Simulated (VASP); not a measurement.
Calculation: PBE GGA, VASP's PBE PAW potentials (set 64) (plane waves; VASP).

VASP ran on this input.

File POSCAR:
```
ZnGeP2
1.0
 -2.6976584770   2.6976584770   5.3105660137
  2.6976584770  -2.6976584770   5.3105660137
  2.6976584770   2.6976584770  -5.3105660137
Zn Ge P
2 2 4
Cart
  2.6976584770  -2.6976584770   5.3105660137
  0.0000000000   2.6976584770   2.6552830068
  0.0000000000   0.0000000000   5.3105660137
  2.6976584770   0.0000000000   2.6552830068
  1.3272313062   1.3488292385   6.6382075171
  1.3488292385  -1.3272313062   3.9829245103
  1.3704271708   1.3488292385   1.3276415034
  1.3488292385   4.0248897832  -1.3276415034
```

**KPOINTS**
```
Automatic mesh
0
Gamma
6 6 6
0 0 0
```

**INCAR**
```
LCHARG  =  .FALSE.
PREC  =  Accurate
SIGMA  =  0.05
LWAVE  =  .FALSE.
LASPH  =  .TRUE.
PSTRESS  =  50   ! kbar
GGA  =  PE   ! PBE
ISIF  =  3
ISMEAR  =  0   ! Gaussian
NELM  =  100   ! most electronic steps
ALGO  =  Normal
SYSTEM  =  ZnGeP2
LREAL  =  .FALSE.
EDIFF  =  1E-6
NSW  =  40   ! most ionic steps
LMAXMIX  =  4   ! l cut-off of mixed one-centre charges
EDIFFG  =  -0.02   ! ionic stop
IBRION  =  2   ! conjugate gradients
ENCUT  =  500   ! plane-wave cut-off (eV)
```

POTCAR, in this order: Zn Ge_d P (PBE.64 set). Program: vasp_std.

Output of the run:

**OUTCAR**
```
 ion  position               nearest neighbor table
   1  0.000  0.000  0.000-   6 2.34   8 2.34   7 2.34   5 2.34
   2  0.750  0.250  0.500-   5 2.34   7 2.34   6 2.34   8 2.34
   3  0.500  0.500  0.000-   5 2.31   7 2.31   8 2.31   6 2.31
   4  0.250  0.750  0.500-   5 2.31   6 2.31   8 2.31   7 2.31
   5  0.875  0.871  0.496-   3 2.31   4 2.31   2 2.34   1 2.34
   6  0.129  0.625  0.004-   4 2.31   3 2.31   1 2.34   2 2.34
   7  0.375  0.379  0.504-   3 2.31   4 2.31   2 2.34   1 2.34
   8  0.621  0.125  0.996-   3 2.31   4 2.31   1 2.34   2 2.34
  LATTYP: Found a body centered tetragonal cell.
 ALAT       =     5.3953169540
 C/A-ratio  =     1.9685835175
 Subroutine PRICEL returns:
 Original cell was already a primitive cell.
 Subroutine GETGRP returns: Found  8 space group operations
The static configuration has the point symmetry S_4 .
 The point group associated with its full space group is D_2d.
The dynamic configuration has the point symmetry S_4 .
 Subroutine INISYM returns: Found  8 space group operations
 Subroutine IBZKPT returns following result:
 Found     30 irreducible k-points:

 Following reciprocal coordinates:
            Coordinates               Weight
  0.000000  0.000000  0.000000      1.000000
...
```

### OSZICAR
```
       N       E                     dE             d eps       ncg     rms          rms(c)
DAV:   1     0.668236552688E+03    0.66824E+03   -0.32919E+04  3061   0.305E+03
DAV:   2     0.856445373917E+02   -0.58259E+03   -0.56764E+03  2580   0.795E+02
DAV:   3    -0.281408843321E+02   -0.11379E+03   -0.11186E+03  2866   0.207E+02
DAV:   4    -0.354783546673E+02   -0.73375E+01   -0.73034E+01  3141   0.586E+01
DAV:   5    -0.356547409364E+02   -0.17639E+00   -0.17618E+00  3114   0.972E+00    0.114E+01
DAV:   6    -0.344560143404E+02    0.11987E+01   -0.34783E+00  3402   0.377E+01    0.783E+00
DAV:   7    -0.344299029393E+02    0.26111E-01   -0.27573E+00  3074   0.890E+00    0.347E+00
DAV:   8    -0.344190044905E+02    0.10898E-01   -0.91369E-02  3137   0.212E+00    0.153E+00
DAV:   9    -0.344160147517E+02    0.29897E-02   -0.33281E-02  3402   0.146E+00    0.205E-01
DAV:  10    -0.344160598057E+02   -0.45054E-04   -0.35183E-03  3180   0.762E-01    0.115E-01
DAV:  11    -0.344163140167E+02   -0.25421E-03   -0.70342E-04  3042   0.230E-01    0.665E-02
DAV:  12    -0.344163837473E+02   -0.69731E-04   -0.11757E-04  2956   0.125E-01    0.133E-02
DAV:  13    -0.344163965044E+02   -0.12757E-04   -0.32227E-05  2751   0.298E-02    0.583E-03
DAV:  14    -0.344163976214E+02   -0.11169E-05   -0.16998E-06  2095   0.160E-02    0.221E-03
DAV:  15    -0.344163980953E+02   -0.47392E-06   -0.10971E-06  1692   0.523E-03
   1 F= -.29592100E+02 E0= -.29592100E+02  d E =-.295921E+02
       N       E                     dE             d eps       ncg     rms          rms(c)
DAV:   1    -0.344259147925E+02   -0.95172E-02   -0.72612E-02  3283   0.238E+00    0.282E-01
DAV:   2    -0.344251844177E+02    0.73037E-03   -0.81419E-03  3368   0.121E+00    0.107E-01
DAV:   3    -0.344250372249E+02    0.14719E-03   -0.86391E-04  2941   0.259E-01    0.562E-02
DAV:   4    -0.344249674381E+02    0.69787E-04   -0.12184E-04  3405   0.690E-02    0.156E-02
DAV:   5    -0.344249651345E+02    0.23036E-05   -0.14906E-05  2966   0.281E-02    0.813E-03
DAV:   6    -0.344249640825E+02    0.10521E-05   -0.22115E-06  2038   0.972E-03    0.537E-03
DAV:   7    -0.344249635745E+02    0.50803E-06   -0.99859E-07  1481   0.157E-02
   2 F= -.29593554E+02 E0= -.29593554E+02  d E =-.145419E-02
       N       E                     dE             d eps       ncg     rms          rms(c)
DAV:   1    -0.344276485189E+02   -0.26844E-02   -0.86342E-03  3290   0.823E-01    0.971E-02
DAV:   2    -0.344275632104E+02    0.85309E-04   -0.96360E-04  3357   0.418E-01    0.366E-02
DAV:   3    -0.344275452042E+02    0.18006E-04   -0.10278E-04  2924   0.900E-02    0.193E-02
DAV:   4    -0.344275363517E+02    0.88524E-05   -0.14583E-05  2994   0.241E-02    0.540E-03
DAV:   5    -0.344275358511E+02    0.50062E-06   -0.18310E-06  1793   0.109E-02
   3 F= -.29593682E+02 E0= -.29593682E+02  d E =-.158210E-02
       N       E                     dE             d eps       ncg     rms          rms(c)
DAV:   1    -0.344192303028E+02    0.83060E-02   -0.97426E-02  3301   0.431E+00    0.533E-01
DAV:   2    -0.344144210491E+02    0.48093E-02   -0.19707E-02  3069   0.248E+00    0.233E-01
DAV:   3    -0.344135214841E+02    0.89956E-03   -0.14246E-03  3492   0.467E-01    0.109E-01
DAV:   4    -0.344132585067E+02    0.26298E-03   -0.43660E-04  3311   0.139E-01    0.308E-02
DAV:   5    -0.344132524483E+02    0.60584E-05   -0.43472E-05  3121   0.736E-02    0.214E-02
DAV:   6    -0.344132518478E+02    0.60050E-06   -0.13940E-05  3082   0.284E-02    0.714E-03
DAV:   7    -0.344132523141E+02   -0.46630E-06   -0.11177E-06  1517   0.237E-02
   4 F= -.29593815E+02 E0= -.29593815E+02  d E =-.133336E-03
```

OUTCAR:
```
------------------------ aborting loop because EDIFF is reached ----------------------------------------
  FORCE on cell =-STRESS in cart. coord.  units (eV):
  Direction    XX          YY          ZZ          XY          YZ          ZX
  --------------------------------------------------------------------------------------
  Total        4.9122654      4.9122654      4.9701930      0.0000000      0.0000000      0.0000000
  in kB       50.9630617     50.9630617     51.5640402      0.0000000      0.0000000      0.0000000
  external PRESSURE =       1.1633879 kB  Pullay stress =      50.0000000 kB
  volume of cell :      154.43
      direct lattice vectors                 reciprocal lattice vectors
    -2.696236588  2.696236588  5.310811803     0.000000000  0.185443667  0.094147565
     2.696236588 -2.696236588  5.310811803     0.185443667  0.000000000  0.094147565
     2.696236588  2.696236588 -5.310811803     0.185443667  0.185443667  0.000000000
  FREE ENERGIE OF THE ION-ELECTRON SYSTEM (eV)
  ---------------------------------------------------
  free  energy   TOTEN  =       -34.4132523141 eV

  energy  without entropy=      -34.4132523141  energy(sigma->0) =      -34.41325231
  enthalpy is  TOTEN    =       -29.5938151702 eV   P V=        4.8194371439

 reached required accuracy - stopping structural energy minimisation
```
(Selected blocks of OUTCAR.)

CONTCAR:
```
ZnGeP2
   1.00000000000000
    -2.6962365876761041    2.6962365876761041    5.3108118026270024
     2.6962365876761041   -2.6962365876761041    5.3108118026270024
     2.6962365876761041    2.6962365876761041   -5.3108118026270024
  Zn              Ge              P
     2     2     4
Direct
     0.0000000000000000    0.0000000000000000    0.0000000000000000
     0.7500000000000000    0.2500000000000000    0.5000000000000000
     0.5000000000000000    0.5000000000000000    0.0000000000000000
     0.2500000000000000    0.7500000000000000    0.5000000000000000
     0.8750000000000000    0.8726590563819097    0.4976590563819096
     0.1273409436180904    0.6250000000000000    0.0023409436180904
     0.3750000000000000    0.3773409436180904    0.5023409436180903
     0.6226590563819097    0.1250000000000000    0.9976590563819097
```

The compound is ZnGeP2 in the chalcopyrite structure. This run relaxes it under an external pressure of 5 GPa. Symmetry was kept, so distortions that lower it aren't found.
